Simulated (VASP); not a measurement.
These are PBEsol GGA, VASP's PBE PAW potentials (set 64) (plane waves; VASP 6.6.1) values and carry that method's errors.

The input files of a VASP run:

POSCAR:
```
SrBrF
1
    4.1845334155     0.0000000000     0.0000000000
    0.0000000000     4.1845334155     0.0000000000
    0.0000000000     0.0000000000     7.3035948222
Sr Br F
2 2 2
Direct
  0.0000000000   0.5000000000   0.8139419722
  0.5000000000   0.0000000000   0.1860580278
  0.5000000000   0.0000000000   0.6463882574
  0.0000000000   0.5000000000   0.3536117426
  0.5000000000   0.5000000000   0.0000000000
  0.0000000000   0.0000000000   0.0000000000
```

INCAR:
```
SYSTEM=SrBrF
PREC=Accurate; ENCUT=520; LREAL=.False.
LASPH=.True.; ICHARG=11
EDIFF=1E-7; NELM=100; ALGO=Normal
LMAXMIX=4
ISMEAR=0; SIGMA=0.05
GGA=PS
LWAVE=.False.; LCHARG=.False.; LORBIT=11
```

### KPOINTS
```
k-points along high-symmetry lines
10
Line-mode
Reciprocal
  0.000000   0.000000   0.000000 ! GAMMA
  0.000000   0.500000   0.000000 ! X

  0.000000   0.500000   0.000000 ! X
  0.500000   0.500000   0.000000 ! M

  0.500000   0.500000   0.000000 ! M
  0.000000   0.000000   0.000000 ! GAMMA

  0.000000   0.000000   0.000000 ! GAMMA
  0.000000   0.000000   0.500000 ! Z

  0.000000   0.000000   0.500000 ! Z
  0.000000   0.500000   0.500000 ! R

  0.000000   0.500000   0.500000 ! R
  0.500000   0.500000   0.500000 ! A

  0.500000   0.500000   0.500000 ! A
  0.000000   0.000000   0.500000 ! Z

  0.000000   0.500000   0.000000 ! X
  0.000000   0.500000   0.500000 ! R

  0.500000   0.500000   0.000000 ! M
  0.500000   0.500000   0.500000 ! A
```

POTCAR, in this order: Sr_sv Br F (PBE.64 set). Program: vasp_std. Read from the step before: CHGCAR.

Output

### OSZICAR
```
       N       E                     dE             d eps       ncg     rms          rms(c)
DAV:   1     0.327410998709E+03    0.32741E+03   -0.23621E+04  5040   0.157E+03
DAV:   2    -0.663514313422E+01   -0.33405E+03   -0.32485E+03  6840   0.332E+02
DAV:   3    -0.289608458730E+02   -0.22326E+02   -0.22260E+02  6988   0.841E+01
DAV:   4    -0.296960754613E+02   -0.73523E+00   -0.73423E+00  7480   0.126E+01
DAV:   5    -0.297099460899E+02   -0.13871E-01   -0.13868E-01  6500   0.157E+00
DAV:   6    -0.297102058539E+02   -0.25976E-03   -0.25974E-03  7136   0.217E-01
DAV:   7    -0.297102113052E+02   -0.54513E-05   -0.54510E-05  6744   0.281E-02
DAV:   8    -0.297102114389E+02   -0.13372E-06   -0.13370E-06  6832   0.414E-03
DAV:   9    -0.297102114411E+02   -0.21669E-08   -0.22153E-08  3640   0.645E-04
   1 F= -.29710211E+02 E0= -.29710211E+02  d E =-.167548E-12
```

OUTCAR:
```
 val. band max:        0.7649604822   @ k =   0.0000   0.0000   0.0000

 cond. band min:       5.7976502733   @ k =   0.0000   0.0000   0.0000



 k-point     1 :       0.0000    0.0000    0.0000
  band No.  band energies     occupation
      1     -31.7997      2.00000
      2     -31.7532      2.00000
      3     -20.8018      2.00000
      4     -20.4629      2.00000
      5     -13.8854      2.00000
      6     -13.8854      2.00000
      7     -13.8039      2.00000
      8     -13.7993      2.00000
      9     -13.7509      2.00000
     10     -13.7509      2.00000
     11     -12.1404      2.00000
     12     -11.7929      2.00000
     13      -2.8629      2.00000
     14      -2.7874      2.00000
     15      -2.7874      2.00000
     16      -2.5060      2.00000
     17      -1.8006      2.00000
     18      -1.8006      2.00000
     19      -0.9279      2.00000
     20      -0.2853      2.00000
     21      -0.2853      2.00000
     22       0.6248      2.00000
     23       0.7650      2.00000
     24       0.7650      2.00000
     25       5.7977      0.00000
     26       5.8613      0.00000
     27       6.7168      0.00000
     28       7.5472      0.00000

 k-point     2 :       0.0000    0.0556    0.0000
  band No.  band energies     occupation
      1     -31.7989      2.00000
      2     -31.7531      2.00000
      3     -20.8012      2.00000
      4     -20.4676      2.00000
      5     -13.8959      2.00000
      6     -13.8837      2.00000
      7     -13.8353      2.00000
      8     -13.7956      2.00000
      9     -13.7512      2.00000
     10     -13.7174      2.00000
     11     -12.1346      2.00000
     12     -11.7887      2.00000
     13      -2.8603      2.00000
     14      -2.7826      2.00000
     15      -2.7819      2.00000
     16      -2.5042      2.00000
     17      -1.8116      2.00000
     18      -1.8116      2.00000
     19      -0.9089      2.00000
     20      -0.3168      2.00000
     21      -0.2816      2.00000
...
```

The density is held fixed in this step, so its total energy and stress have no physical meaning.

The structure comes from a computed database's SrBrF entry (P4/nmm); how it stands against other phases isn't given here. It was relaxed first.
